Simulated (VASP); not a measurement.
All values below come from HSE06 screened hybrid, VASP's PBE PAW potentials (set 64) (plane waves; VASP).

Input for VASP

INCAR:
```
SYSTEM=NSi64
PREC=Normal; ENCUT=400; LREAL=Auto
LASPH=.TRUE.; ISYM=0; NELECT=259.0
EDIFF=1E-5; NELM=50; NELMIN=4
ALGO=Normal
ISMEAR=0; SIGMA=0.05
GGA=PE; LHFCALC=.TRUE.; AEXX=0.25
HFSCREEN=0.2; PRECFOCK=Fast
ISPIN=2; MAGMOM=65*0.0154; NUPDOWN=1
ISIF=0
LWAVE=.FALSE.; LCHARG=.FALSE.; LORBIT=10
```

File KPOINTS:
```
Automatic
0
Gamma
  1 1 1
0 0 0
```

POSCAR:
```
NSi64
1
   10.9370747000     0.0000000000     0.0000000000
    0.0000000000    10.9370747000     0.0000000000
    0.0000000000     0.0000000000    10.9370747000
Si N
64 1
Direct
  0.5005947928   0.9973790179   0.9974568290
  0.6299169073   0.1197995530   0.1199552207
  0.7524437431   0.2491855385   0.9976115528
  0.8713140340   0.3749471315   0.1222685764
  0.7523462426   0.9973826983   0.2493354269
  0.8712718978   0.1221853034   0.3748826288
  0.0011558710   0.9971514449   0.9971527039
  0.1238144044   0.1228802471   0.1225903679
  0.2496649432   0.2494121815   0.0014297176
  0.3783662808   0.3714169567   0.1247328556
  0.5002371346   0.5002179275   0.0014932064
  0.6269143187   0.6259507940   0.1226397510
  0.7527012116   0.7486738376   0.9972337005
  0.8775128953   0.8723148268   0.1231720548
  0.2495420064   0.0016281397   0.2491273618
  0.3781979392   0.1245959741   0.3714281772
  0.5055256414   0.2442018063   0.2443359927
  0.6251688355   0.3715261835   0.3714294608
  0.7480639408   0.5001653887   0.2492393729
  0.8725288216   0.6240127618   0.3747399219
  0.5002172193   0.0013394191   0.5001828392
  0.6268843863   0.1227933090   0.6256983377
  0.7482712594   0.2494963911   0.5000286495
  0.8726188420   0.3747793013   0.6242787193
  0.7525882433   0.9972237399   0.7484642410
  0.8773240885   0.1229879474   0.8723747537
  0.0015400874   0.4988201462   0.0035365347
  0.1264674470   0.6232708164   0.1320510336
  0.2509336151   0.7482487817   0.0034754254
  0.3749311625   0.8784491696   0.1221599363
  0.9882254792   0.2425130171   0.2425364099
  0.1027616040   0.3664544426   0.3662710717
  0.2685429600   0.4811376790   0.2768247378
  0.3834270800   0.6468808868   0.3660491581
  0.5072699514   0.7615622702   0.2425941906
  0.6275978733   0.8784757788   0.3750362409
  0.0016610773   0.0035702182   0.4987085118
  0.1264758409   0.1322335796   0.6231363629
  0.2685701694   0.2766850839   0.4813746568
  0.3836206420   0.3661852024   0.6472030474
  0.4729328877   0.4811035419   0.4811809707
  0.6175275044   0.6229575224   0.6229910069
  0.7461013000   0.7479803373   0.4987407229
  0.8778628357   0.8718117916   0.6242218781
  0.2509419857   0.0034498416   0.7481055751
  0.3750132131   0.1221058996   0.8784617887
  0.5074614672   0.2425616418   0.7618179940
  0.6277219388   0.3749412653   0.8787599659
  0.7462484810   0.4987751849   0.7482106470
  0.8778725881   0.6245508422   0.8718902288
  0.0004816926   0.7493313563   0.2538257505
  0.1258015365   0.8772707426   0.3747853042
  0.9967811812   0.4985161982   0.4985080246
  0.1314494734   0.6185138047   0.6180905639
  0.2514467001   0.7529439561   0.4984059437
  0.3750397752   0.8769625943   0.6244107269
  0.0002874422   0.2535046252   0.7495207967
  0.1256437718   0.3749668955   0.8770369098
  0.2511700230   0.4986268949   0.7526914318
  0.3748094905   0.6242697252   0.8770267038
  0.4964521956   0.7493094680   0.7494666898
  0.6268834064   0.8723984425   0.8723905150
  0.0050178907   0.7448710688   0.7447855502
  0.1253810582   0.8719828851   0.8719374425
  0.3254422705   0.4241355810   0.4242201302
```

POTCAR, in this order: Si N (PBE.64 set). Program: vasp_gam. Read from the step before: WAVECAR.

The resulting files:

File OSZICAR:
```
       N       E                     dE             d eps       ncg     rms          rms(c)
DAV:   1    -0.415183492522E+03   -0.41518E+03   -0.12659E+01   660   0.797E+00    0.192E+01
DAV:   2    -0.415290025053E+03   -0.10653E+00   -0.41639E-01   717   0.137E+00    0.127E+01
DAV:   3    -0.415273431939E+03    0.16593E-01   -0.23923E-02   729   0.341E-01    0.757E+00
DAV:   4    -0.415267298617E+03    0.61333E-02   -0.12587E-02   723   0.210E-01    0.437E+00
DAV:   5    -0.415265082573E+03    0.22160E-02   -0.13549E-03   738   0.807E-02    0.253E+00
DAV:   6    -0.415264250673E+03    0.83190E-03   -0.83498E-04   720   0.596E-02    0.144E+00
DAV:   7    -0.415264013576E+03    0.23710E-03   -0.27934E-04   702   0.340E-02    0.822E-01
DAV:   8    -0.415263924915E+03    0.88661E-04   -0.67996E-05   783   0.204E-02    0.468E-01
DAV:   9    -0.415263908725E+03    0.16190E-04   -0.61455E-05   657   0.131E-02    0.261E-01
DAV:  10    -0.415263902565E+03    0.61598E-05   -0.59537E-06   426   0.730E-03
   1 F= -.41526390E+03 E0= -.41526390E+03  d E =-.782304E-11  mag=     1.0000
```

**OUTCAR**
```
------------------------ aborting loop because EDIFF is reached ----------------------------------------
  volume of cell :     1308.29
      direct lattice vectors                 reciprocal lattice vectors
    10.937074700  0.000000000  0.000000000     0.091432127  0.000000000  0.000000000
     0.000000000 10.937074700  0.000000000     0.000000000  0.091432127  0.000000000
     0.000000000  0.000000000 10.937074700     0.000000000  0.000000000  0.091432127
 POSITION                                       TOTAL-FORCE (eV/Angst)
 -----------------------------------------------------------------------------------
      5.47504     10.90841     10.90926         0.010362      0.022423      0.021416
      6.88945      1.31026      1.31196         0.013882     -0.007705     -0.013129
      8.22953      2.72536     10.91095        -0.028839     -0.005787      0.025251
      9.52963      4.10082      1.33726         0.033974     -0.031716     -0.001494
      8.22847     10.90845      2.72700        -0.021315      0.025966     -0.008419
      9.52917      1.33635      4.10012         0.038965      0.005769     -0.026753
      0.01264     10.90592     10.90593        -0.030785      0.020337      0.022873
      1.35417      1.34395      1.34078         0.025881     -0.021603     -0.019311
      2.73060      2.72784      0.01564        -0.020799      0.027228      0.018515
      4.13822      4.06222      1.36421         0.031022     -0.037915     -0.022080
      5.47113      5.47092      0.01633        -0.027304      0.020463      0.015927
      6.85661      6.84607      1.34132         0.016083     -0.026589     -0.013917
      8.23235      8.18830     10.90682        -0.020217      0.024652      0.026337
      9.59742      9.54057      1.34714         0.026974     -0.025431     -0.037482
      2.72926      0.01781      2.72472        -0.014676      0.017205      0.029616
      4.13638      1.36272      4.06234         0.043309     -0.012824     -0.034487
      5.52897      2.67085      2.67232        -0.034070      0.040594      0.040866
      6.83752      4.06341      4.06235        -0.004298     -0.043252     -0.039696
      8.18163      5.47035      2.72595        -0.014496      0.023717      0.026893
      9.54291      6.82487      4.09856         0.030685     -0.008644     -0.039402
      5.47091      0.01465      5.47054        -0.025589      0.033260      0.021548
      6.85628      1.34300      6.84331         0.023489     -0.012636     -0.017602
      8.18390      2.72876      5.46885        -0.029430      0.012041      0.037102
      9.54390      4.09899      6.82778         0.033973     -0.040195     -0.027000
      8.23111     10.90671      8.18601        -0.017235      0.023889      0.018274
      9.59536      1.34513      9.54123         0.027669     -0.041838     -0.025727
      0.01684      5.45563      0.03868        -0.015218     -0.026890      0.005761
      1.38318      6.81676      1.44425        -0.097288      0.098470     -0.051997
      2.74448      8.18365      0.03801         0.028563      0.013955      0.013197
      4.10065      9.60766      1.33607         0.033192     -0.032726      0.005225
     10.80830      2.65238      2.65264        -0.010912     -0.006877     -0.010483
      1.12391      4.00794      4.00593         0.030275      0.013136      0.034332
      2.93707      5.26224      3.02765         0.168848     -0.169115      0.208969
      4.19357      7.07498      4.00351        -0.026656     -0.035831      0.045486
      5.54805      8.32926      2.65327         0.024421      0.021057     -0.022145
      6.86408      9.60796      4.10180        -0.009681     -0.040476     -0.036266
      0.01817      0.03905      5.45441        -0.024931      0.007648     -0.023144
      1.38328      1.44625      6.81529        -0.091383     -0.062519      0.105006
      2.93737      3.02613      5.26483         0.166893      0.226530     -0.172642
      4.19569      4.00499      7.07851        -0.038681      0.034595     -0.052437
      5.17250      5.26187      5.26271        -0.224809     -0.165866     -0.162851
      6.75394      6.81333      6.81370         0.060802      0.094801      0.109664
      8.16017      8.18072      5.45476        -0.000024      0.025288     -0.024635
      9.60125      9.53507      6.82716         0.017606     -0.007888      0.037808
      2.74457      0.03773      8.18209         0.030379      0.023732      0.025535
      4.10155      1.33548      9.60780         0.021817      0.004973     -0.036280
      5.55014      2.65291      8.33206         0.019185     -0.017789      0.002805
      6.86544      4.10076      9.61106        -0.006346     -0.023776     -0.040745
      8.16178      5.45514      8.18324        -0.015924     -0.024276      0.024542
      9.60136      6.83076      9.53593         0.019261      0.015448     -0.021769
      0.00527      8.19549      2.77611        -0.038933      0.042605      0.036709
      1.37590      9.59478      4.09905         0.016785     -0.043364     -0.040868
     10.90187      5.45231      5.45222        -0.032666      0.029219      0.037119
      1.43767      6.76473      6.76010        -0.010857     -0.005182      0.006569
      2.75009      8.23500      5.45110        -0.033443      0.036103      0.035236
      4.10184      9.59141      6.82923         0.033829     -0.034127     -0.029189
      0.00314      2.77260      8.19756        -0.027305      0.055318      0.033140
      1.37418      4.10104      9.59222         0.016701     -0.049768     -0.032192
      2.74707      5.45352      8.23224        -0.025009      0.031331      0.036726
      4.09932      6.82768      9.59211         0.045351     -0.025732     -0.036242
      5.42973      8.19525      8.19697        -0.056656      0.033280      0.034395
      6.85627      9.54149      9.54140         0.032797     -0.020299     -0.025926
      0.05488      8.14671      8.14578        -0.017647      0.019200      0.014166
      1.37130      9.53694      9.53644        -0.029542     -0.015480     -0.021866
      3.55939      4.63880      4.63973        -0.000010     -0.000115      0.011166
 -----------------------------------------------------------------------------------
    total drift:                                0.005222     -0.025849     -0.014386
  FREE ENERGIE OF THE ION-ELECTRON SYSTEM (eV)
  ---------------------------------------------------
  free  energy   TOTEN  =      -415.2639025654 eV

  energy  without entropy=     -415.2639025654  energy(sigma->0) =     -415.26390257

  exchange ACFDT corr.  =         0.00000000  see jH, gK, PRB 81, 115126

 total charge

# of ion       s       p       d       tot
------------------------------------------
    1        0.749   0.968   0.000   1.717
    2        0.751   0.957   0.000   1.708
    3        0.749   0.968   0.000   1.717
    4        0.750   0.967   0.000   1.716
    5        0.749   0.968   0.000   1.717
    6        0.750   0.967   0.000   1.716
    7        0.748   0.957   0.000   1.706
    8        0.748   0.959   0.000   1.706
    9        0.748   0.957   0.000   1.705
   10        0.753   0.955   0.000   1.708
   11        0.748   0.957   0.000   1.706
   12        0.748   0.958   0.000   1.706
   13        0.748   0.957   0.000   1.706
   14        0.751   0.946   0.000   1.697
   15        0.749   0.957   0.000   1.706
   16        0.753   0.955   0.000   1.707
   17        0.753   0.957   0.000   1.710
   18        0.753   0.955   0.000   1.708
   19        0.749   0.958   0.000   1.706
   20        0.750   0.957   0.000   1.707
   21        0.749   0.957   0.000   1.706
   22        0.748   0.958   0.000   1.705
   23        0.748   0.957   0.000   1.706
...
```
(Selected blocks of OUTCAR.)

The cell is charged, with a uniform compensating background. The supercell is sampled at Γ alone, which is coarse: total energies, pressure and levels can be off, energies of defects by several tenths of an eV.

The cell is a supercell with a defect, built from Si (diamond): N_i, charge +2. The unpaired spin is spread over the whole cell (0.028 μB on N, about 0.01 μB or less on most Si atoms), so the second hole sits in a band-like state of the host and not on the defect: +2 is the charge of the cell, not of a localised defect state. The cell's shape comes from a PBE relaxation.
